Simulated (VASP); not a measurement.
# Rb: surface energy and work function by face, part 2 of 4

Which face of Rb is cheapest, and which holds its electrons hardest?

VASP 6.6.1; r2SCAN; plane waves and PAW (Rb_pv).

So far. Step 3 (The bulk reference, job self-consistent run, k-mesh …): The run ends at a pressure of 0.01 GPa.

## 4. Relaxing the slab, 7 atoms, face Rb(110)

System of this step: Rb(110). The cell holds 7 atoms: 7 Rb. Cell: a = 5.746 Å, b = 4.976 Å, c = 39.379 Å, α = 90.0°, β = 90.0°, γ = 54.7°. It derives from Rb. 7 layers of bcc Rb, cut at this functional's lattice. Vacuum lies along c.

All atoms relax at the fixed cell.

Input file INCAR:

```
SYSTEM = Rb
PREC = Normal
ENCUT = 320
EDIFF = 1E-05
NELM = 120
ISMEAR = 1
SIGMA = 0.15
LREAL = .FALSE.
ALGO = Normal
METAGGA = R2SCAN
LASPH = .TRUE.
NBANDS = 31
LORBIT = 11
LWAVE = .FALSE.
LCHARG = .FALSE.
KPAR = 4
IBRION = 2
NSW = 40
ISIF = 2
EDIFFG = -0.03
POTIM = 0.4
MAXMIX = 40
```

Input file POSCAR:

```
Rb
1.0
    5.7460913894      0.0000000000      0.0000000000
    2.8730456947      4.0631001868      0.0000000000
    0.0000000000      0.0000000000     39.3786011206
Rb
7
Direct
    0.0000000000      0.0000000000      0.1904587700
    0.5000000000      0.0000000000      0.2936391800
    0.0000000000      0.0000000000      0.3968195900
    0.5000000000      0.0000000000      0.5000000000
    0.0000000000      0.0000000000      0.6031804100
    0.5000000000      0.0000000000      0.7063608200
    0.0000000000      0.0000000000      0.8095412300
```

Input file KPOINTS:

```
Automatic mesh
0
Gamma
8 8 1
0 0 0
```

PAW data sets: Rb_pv (PBE family, release 64).

On the command line:

```
$ mpirun -np 4 vasp_std
```

The program printed:

```text
[banner, memory and clock lines left out]
running    4 mpi-ranks, on    1 nodes
 distrk:  each k-point on    1 cores,    4 groups
 distr:  one band on    1 cores,    1 groups

 POSCAR found type information on POSCAR Rb
 POSCAR found :  1 types and       7 ions
 [... a notice as in an earlier step ...]

 LDA part: xc-table for (None), standard interpolation
 POSCAR, INCAR and KPOINTS ok, starting setup
 FFT: planning ... GRIDC
 FFT: planning ... GRID_SOFT
 FFT: planning ... GRID
 WAVECAR not read
 entering main loop
       N       E                     dE             d eps       ncg     rms          rms(c)
DAV:   1    -0.107970830527E+02   -0.10797E+02   -0.15408E+04  1878   0.763E+02
DAV:   2    -0.997495762146E+02   -0.88952E+02   -0.84496E+02  1463   0.143E+02
DAV:   3    -0.102239948511E+03   -0.24904E+01   -0.23645E+01  1610   0.169E+01
DAV:   4    -0.102327544261E+03   -0.87596E-01   -0.87369E-01  1675   0.244E+00
DAV:   5    -0.102330853348E+03   -0.33091E-02   -0.33089E-02  1713   0.343E-01    0.318E+00
DAV:   6    -0.971682846076E+02    0.51626E+01   -0.55896E+00  1572   0.965E+00    0.317E+00
DAV:   7    -0.969506870659E+02    0.21760E+00   -0.31761E+00  1556   0.297E+00    0.284E+00
DAV:   8    -0.969678657893E+02   -0.17179E-01   -0.44315E-01  1529   0.188E+00    0.177E+00
DAV:   9    -0.969888974667E+02   -0.21032E-01   -0.13914E-01  1507   0.150E+00    0.278E-01
DAV:  10    -0.969847080685E+02    0.41894E-02   -0.27344E-02  1473   0.516E-01    0.118E-01
DAV:  11    -0.969862562576E+02   -0.15482E-02   -0.62288E-03  1583   0.349E-01    0.642E-02
DAV:  12    -0.969869396312E+02   -0.68337E-03   -0.16776E-03  1631   0.162E-01    0.620E-02
DAV:  13    -0.969875171962E+02   -0.57757E-03   -0.96136E-04  1351   0.113E-01    0.288E-02
DAV:  14    -0.969875873730E+02   -0.70177E-04   -0.32960E-04  1221   0.756E-02    0.106E-02
DAV:  15    -0.969878103533E+02   -0.22298E-03   -0.21385E-04  1277   0.561E-02    0.144E-02
DAV:  16    -0.969878648484E+02   -0.54495E-04   -0.12776E-04  1241   0.436E-02    0.778E-03
DAV:  17    -0.969879449507E+02   -0.80102E-04   -0.38196E-05  1095   0.175E-02    0.314E-03
DAV:  18    -0.969880237276E+02   -0.78777E-04   -0.23567E-05   992   0.134E-02    0.285E-03
DAV:  19    -0.969880577134E+02   -0.33986E-04   -0.10021E-05   942   0.900E-03    0.154E-03
DAV:  20    -0.969880967020E+02   -0.38989E-04   -0.10264E-05   938   0.805E-03    0.103E-03
DAV:  21    -0.969881102339E+02   -0.13532E-04   -0.29437E-06   875   0.455E-03    0.476E-04
DAV:  22    -0.969881185442E+02   -0.83103E-05   -0.24309E-06   826   0.373E-03
   1 F= -.96988119E+02 E0= -.96987444E+02  d E =-.969881E+02
 curvature:   0.00 expect dE= 0.000E+00 dE for cont linesearch  0.000E+00
 trial: gam= 0.00000 g(F)=  0.180E-04 g(S)=  0.000E+00 ort = 0.000E+00 (trialstep = 0.100E+01)
 search vector abs. value=  0.180E-04
 reached required accuracy - stopping structural energy minimisation
```

It took 3.3 min on 4 MPI ranks of Intel Xeon 6975P-C (Granite Rapids), shared host; peak memory 2 GiB.

OUTCAR, selected parts (step 4):

```text
  LATTYP: Found a base centered orthorhombic cell.
 ALAT       =     5.7460913894
 B/A-ratio  =     1.4142135624
 C/A-ratio  =     6.8531108282

 Subroutine GETGRP returns: Found  8 space group operations
 (whereof  8 operations were pure point group operations)

The static configuration has the point symmetry D_2h.

 Found     21 irreducible k-points:

   k-points           NKPTS =     21   k-points in BZ     NKDIM =     21   number of bands    NBANDS=     31

   dimension x,y,z NGX =    28 NGY =   24 NGZ =  180
   dimension x,y,z NGXF=    56 NGYF=   48 NGZF=  360

   ENCUT  =  320.0 eV  23.52 Ry    4.85 a.u.   8.38  7.26 57.44*2*pi/ulx,y,z

   NELECT =      49.0000    total number of electrons

 E-fermi :  -1.3220

 k-point     1 :       0.0000    0.0000    0.0000
  band No.  band energies     occupation
    ...
     24      -2.9820      2.00000
     25      -2.6625      2.00000
     26      -2.2681      2.00000
     27      -1.8167      2.00003
     28      -1.3476      1.28383
     29      -0.6823     -0.00000
     30      -0.3938     -0.00000
     31       0.0835     -0.00000

 k-point     2 :       0.1250   -0.0000    0.0000
  band No.  band energies     occupation
    ...
     23      -3.0691      2.00000
     24      -2.8450      2.00000
     25      -2.5287      2.00000
     26      -2.1374      2.00000
     27      -1.6888      2.00294
     28      -1.2207      0.09805
     29      -0.6157     -0.00000
     30      -0.2973     -0.00000
     31       0.1643     -0.00000

  Total       -0.2429119      0.0768462     -0.0951791     -0.0000000      0.0000000      0.0000000
  in kB       -0.4233202      0.1339192     -0.1658677     -0.0000000      0.0000000      0.0000000
  external PRESSURE =      -0.1517562 kB  Pullay stress =       0.0000000 kB

  energy-cutoff  :      320.00
  volume of cell :      919.37
      direct lattice vectors                 reciprocal lattice vectors
     5.746091389  0.000000000  0.000000000     0.174031343 -0.123058743  0.000000000
     2.873045695  4.063100187  0.000000000     0.000000000  0.246117485  0.000000000
     0.000000000  0.000000000 39.378601121     0.000000000  0.000000000  0.025394503

 POSITION                                       TOTAL-FORCE (eV/Angst)
 -----------------------------------------------------------------------------------
      0.00000      0.00000      7.50000        -0.000000      0.000000      0.010174
      2.87305      0.00000     11.56310         0.000000      0.000000     -0.011393
      0.00000      0.00000     15.62620         0.000000     -0.000000     -0.000400
      2.87305      0.00000     19.68930         0.000000      0.000000      0.000000
      0.00000      0.00000     23.75240         0.000000      0.000000      0.000400
      2.87305      0.00000     27.81550        -0.000000      0.000000      0.011393
      0.00000      0.00000     31.87860        -0.000000      0.000000     -0.010174
 -----------------------------------------------------------------------------------
    total drift:                                0.000000      0.000000      0.000000

  FREE ENERGIE OF THE ION-ELECTRON SYSTEM (eV)
  ---------------------------------------------------
  free  energy   TOTEN  =       -96.9881185442 eV

  energy  without entropy=      -96.9860942659  energy(sigma->0) =      -96.98744378

 total charge
# of ion       s       p       d       tot
------------------------------------------
    1        0.116   5.934   0.008   6.058
    2        0.113   5.945   0.011   6.069
    3        0.114   5.946   0.010   6.070
    4        0.113   5.947   0.010   6.069
    5        0.114   5.946   0.010   6.070
    6        0.113   5.945   0.011   6.069
    7        0.116   5.934   0.008   6.058
--------------------------------------------------
tot          0.798  41.597   0.067  42.462

[... 1 part as in an earlier step ...]

[... 7 further parts left out ...]
```

CONTCAR:

```
Rb
   1.00000000000000
     5.7460913894000001    0.0000000000000000    0.0000000000000000
     2.8730456947000000    4.0631001867999998    0.0000000000000000
     0.0000000000000000    0.0000000000000000   39.3786011206000026
  Rb
     7
Direct
     0.0000000000000000    0.0000000000000000    0.1904587699999993
     0.5000000000000000    0.0000000000000000    0.2936391799999996
     0.0000000000000000    0.0000000000000000    0.3968195899999998
     0.5000000000000000    0.0000000000000000    0.5000000000000000
     0.0000000000000000    0.0000000000000000    0.6031804100000002
     0.5000000000000000    0.0000000000000000    0.7063608200000004
     0.0000000000000000    0.0000000000000000    0.8095412300000007
```

The run keeps the 8 symmetry operations of its start, so it cannot find a distortion of lower symmetry.

No atom moved by 0.005 Å in the relaxation.

This step gave:

| Quantity | Value |
| --- | --- |
| electronic steps | 22 |
| electrons | 49 |
| free energy (TOTEN) | -96.9881 eV |
| energy at zero smearing | -96.9874 eV |
| Fermi energy | -1.322 eV |

The start already met the threshold, so nothing moved, which says little where the restoring forces are soft.

## 5. Vacuum level and density of states, 7 atoms, face Rb(110)

A static run writes the electrostatic potential without exchange and correlation (LVHAR), which is flat in the vacuum and gives the level to count from. The dipole correction cancels the field that unlike faces would set up across the vacuum.

Input file INCAR:

```
SYSTEM = Rb
PREC = Normal
ENCUT = 320
EDIFF = 1E-06
NELM = 120
ISMEAR = 1
SIGMA = 0.15
LREAL = .FALSE.
ALGO = Normal
METAGGA = R2SCAN
LASPH = .TRUE.
NBANDS = 31
LORBIT = 11
LWAVE = .FALSE.
LCHARG = .TRUE.
KPAR = 4
IDIPOL = 3
LDIPOL = .TRUE.
DIPOL = 0.5 0.5 0.5
LVHAR = .TRUE.
LVACPOTAV = .TRUE.
NEDOS = 1500
```

POSCAR is that of step 4.

KPOINTS is that of step 4.

On the command line:

```
$ mpirun -np 4 vasp_std
```

The program printed:

```text
[... set-up lines as in an earlier step ...]
 entering main loop
       N       E                     dE             d eps       ncg     rms          rms(c)
DAV:   1    -0.107970830528E+02   -0.10797E+02   -0.15408E+04  1878   0.763E+02
DAV:   2    -0.997495762147E+02   -0.88952E+02   -0.84496E+02  1463   0.143E+02
[... 3 cycles as in an earlier step ...]
DAV:   6    -0.971682846073E+02    0.51626E+01   -0.55896E+00  1572   0.965E+00    0.317E+00
[... 1 cycle as in an earlier step ...]
DAV:   8    -0.969678657894E+02   -0.17179E-01   -0.44315E-01  1529   0.188E+00    0.177E+00
[... 1 cycle as in an earlier step ...]
DAV:  10    -0.969847080686E+02    0.41894E-02   -0.27344E-02  1473   0.516E-01    0.118E-01
DAV:  11    -0.969862562580E+02   -0.15482E-02   -0.62288E-03  1583   0.349E-01    0.642E-02
DAV:  12    -0.969869396313E+02   -0.68337E-03   -0.16776E-03  1631   0.162E-01    0.620E-02
DAV:  13    -0.969875171960E+02   -0.57756E-03   -0.96136E-04  1351   0.113E-01    0.288E-02
DAV:  14    -0.969875874834E+02   -0.70287E-04   -0.33070E-04  1517   0.756E-02    0.106E-02
DAV:  15    -0.969878084141E+02   -0.22093E-03   -0.20833E-04  1445   0.529E-02    0.142E-02
DAV:  16    -0.969878642141E+02   -0.55800E-04   -0.12578E-04  1417   0.427E-02    0.791E-03
DAV:  17    -0.969879434247E+02   -0.79211E-04   -0.36036E-05  1301   0.164E-02    0.310E-03
DAV:  18    -0.969880322156E+02   -0.88791E-04   -0.32229E-05  1190   0.140E-02    0.304E-03
DAV:  19    -0.969880520725E+02   -0.19857E-04   -0.48269E-06  1211   0.615E-03    0.156E-03
DAV:  20    -0.969880964348E+02   -0.44362E-04   -0.12614E-05   994   0.768E-03    0.759E-04
DAV:  21    -0.969881112783E+02   -0.14844E-04   -0.26217E-06  1063   0.441E-03    0.508E-04
DAV:  22    -0.969881211780E+02   -0.98997E-05   -0.28971E-06   986   0.374E-03    0.442E-04
DAV:  23    -0.969881200500E+02    0.11280E-05   -0.34162E-07   868   0.223E-03    0.141E-04
DAV:  24    -0.969881199173E+02    0.13265E-06   -0.18229E-07   826   0.161E-03
 -----------------------------------------------------------------------------
|                                                                             |
|           W    W    AA    RRRRR   N    N  II  N    N   GGGG   !!!           |
|           W    W   A  A   R    R  NN   N  II  NN   N  G    G  !!!           |
|           W    W  A    A  R    R  N N  N  II  N N  N  G       !!!           |
|           W WW W  AAAAAA  RRRRR   N  N N  II  N  N N  G  GGG   !            |
|           WW  WW  A    A  R   R   N   NN  II  N   NN  G    G                |
|           W    W  A    A  R    R  N    N  II  N    N   GGGG   !!!           |
|                                                                             |
|     Did not find any points to average over, which means that no vacuum     |
|     field-free region was found. Please increase the size of  your cell     |
|     in the dimension of the dipole correction to obtain accurate            |
|     workfunction values.                                                    |
|                                                                             |
 -----------------------------------------------------------------------------

   1 F= -.96988120E+02 E0= -.96987446E+02  d E =-.202270E-02
```

Wall time 4.2 min (4 MPI ranks); peak memory 2 GiB.

OUTCAR, selected parts (step 5):

```text
   NELECT =      49.0000    total number of electrons

 dipolmoment           0.000000      0.000000      0.000000 electrons x Angstroem

 E-fermi :  -1.3220

 k-point     1 :       0.0000    0.0000    0.0000
  band No.  band energies     occupation
    ...
     24      -2.9820      2.00000
     25      -2.6625      2.00000
     26      -2.2681      2.00000
     27      -1.8167      2.00003
     28      -1.3475      1.28366
     29      -0.6824     -0.00000
     30      -0.3935     -0.00000
     31       0.0833     -0.00000

  Total       -0.2423459      0.0774123     -0.0946899      0.0000000      0.0000000      0.0000000
  in kB       -0.4223339      0.1349056     -0.1650152      0.0000000      0.0000000      0.0000000
  external PRESSURE =      -0.1508145 kB  Pullay stress =       0.0000000 kB

 POSITION                                       TOTAL-FORCE (eV/Angst)
 -----------------------------------------------------------------------------------
      0.00000      0.00000      7.50000         0.000000      0.000000      0.010210
      2.87305      0.00000     11.56310        -0.000000      0.000000     -0.011384
      0.00000      0.00000     15.62620         0.000000     -0.000000     -0.000565
      2.87305      0.00000     19.68930         0.000000      0.000000      0.000000
      0.00000      0.00000     23.75240         0.000000      0.000000      0.000565
      2.87305      0.00000     27.81550        -0.000000      0.000000      0.011384
      0.00000      0.00000     31.87860        -0.000000      0.000000     -0.010210
 -----------------------------------------------------------------------------------
    total drift:                                0.000000      0.000000      0.000000

  FREE ENERGIE OF THE ION-ELECTRON SYSTEM (eV)
  ---------------------------------------------------
  free  energy   TOTEN  =       -96.9881199173 eV

  energy  without entropy=      -96.9860972166  energy(sigma->0) =      -96.98744568

 vacuum level on the upper side and lower side of the slab         0.853         0.853

[... 9 parts as in an earlier step ...]

[... 8 further parts left out ...]
```

Numbers from this step:

```yaml
electronic_steps: 24
dipole_moment: 0, 0, 0 e·Å
vacuum_levels: 0.853, 0.853 eV
work_functions_of_the_upper_and_lower_face: 2.175, 2.175 eV
```

Zero at the Fermi level. The planar average of the electrostatic potential by height:

height (Å), planar average of the electrostatic potential (eV) and a bar from the least value:
```
        0       2.20 ##############################
        1       2.20 ##############################
        2       2.20 ##############################
        3       2.18 ##############################
        4       2.13 #############################
        5       1.90 #########################
        6       1.07 ###########
        7       0.45 
        8       0.64 ###
        9       1.48 ##################
       10       1.53 ##################
       11       0.66 ####
       12       0.64 ###
       13       1.37 ################
       14       1.60 ####################
       15       0.69 ####
       16       0.63 ###
       17       1.29 ##############
       18       1.66 #####################
       19       0.70 ####
       20       0.59 ##
       21       1.18 #############
       22       1.72 ######################
       23       0.75 #####
       24       0.60 ###
       25       1.10 ###########
       26       1.75 ######################
       27       0.78 ######
       28       0.59 ##
       29       1.01 ##########
       30       1.80 #######################
       31       0.82 ######
       32       0.47 
       33       0.60 ###
       34       1.70 #####################
       35       2.08 ############################
       36       2.17 ##############################
       37       2.19 ##############################
       38       2.20 ##############################
       39       2.20 ##############################
```

Density of states in the PAW spheres, an atom over height of the layer and energy from the Fermi level.

Ten even steps from '_' (0.000 states/eV) to '@' (0.196 states/eV), each cell a mean:
```
@@%%%%%%%%%%@@
%%@@@@@@@@@@%%
**************
++++++++++++++
--------------
::::::::::::::
____......____
______________
______________
______________
______________
______________
______________
______________
______________
______________
______________
______________
______________
______________
______________
______________
```
Columns: height of the layer (Å) from 7.5 to 31.9; rows upwards: energy from the Fermi level (eV) from -7.9 to 0.5.

Valence density in the ca plane at fractional y = 0.000, with atoms of Rb within 0.2 Å of it. It is the smooth field of the valence electrons, not physical close to the nuclei.

Values in e/Å³, 8 rows by 16 columns, each cell a mean:
```
0.0 0.1 0.9 1.0 0.1 0.0 0.0 0.0 0.0 0.0 0.7 1.2 0.2 0.0 0.0 0.0
0.0 0.0 0.2 0.2 0.0 0.0 0.0 0.0 0.0 0.0 0.1 0.2 0.0 0.0 0.0 0.0
0.0 0.0 0.0 0.0 0.0 0.0 0.3 0.4 0.0 0.0 0.0 0.0 0.0 0.0 0.0 0.0
0.1 0.0 0.0 0.0 0.0 0.1 1.0 1.3 0.2 0.0 0.0 0.0 0.0 0.0 0.0 0.0
0.1 0.0 0.0 0.0 0.0 0.0 0.8 1.1 0.1 0.0 0.0 0.0 0.0 0.0 0.0 0.0
0.0 0.0 0.0 0.0 0.0 0.0 0.2 0.2 0.0 0.0 0.0 0.0 0.0 0.0 0.0 0.0
0.0 0.0 0.3 0.4 0.0 0.0 0.0 0.0 0.0 0.0 0.3 0.5 0.1 0.0 0.0 0.0
0.0 0.1 1.1 1.2 0.1 0.0 0.0 0.0 0.0 0.0 0.9 1.4 0.2 0.0 0.0 0.0
```
Columns run along c (16.0 Å, from fractional 0.53 to 0.94 of the cell), rows up along a (5.7 Å). Atoms in or near the plane, at fractional coordinates: Rb at (0.60, 0.00), Rb at (0.71, 0.50), Rb at (0.81, 0.00).

The map of layer states is cut here 0.5 eV above the Fermi level, so it leaves out the states above that.

The vacuum level lies 2.17 eV above the Fermi level at the upper face; both faces agree, as the slab has next to no dipole.

The program warns that it found no field-free vacuum at its default tolerance, so these levels carry more doubt.

On this mesh the fine structure of the density of states is sampling noise, and high empty states may be cut by the number of bands.

(Part 2 of 4 ends here.)

[Lines on the potential files, build, host, timing and source positions are cut from VASP's logs without a mark.]

[Logs are printed without paths, hosts, clocks, repeated set-up lines and the standing remarks that a program may print on its own settings, such as how far it seeks lower states.]

[Hosts, paths, dates, database ids (printed as entryN), source tags and the programs' standing remarks are cut or masked in the printed files.]

[Runs that stopped without an error message from VASP are left out.]

[In band tables of VASP the shares of atoms and orbitals are scaled to a sum of 1 inside the atoms' spheres.]
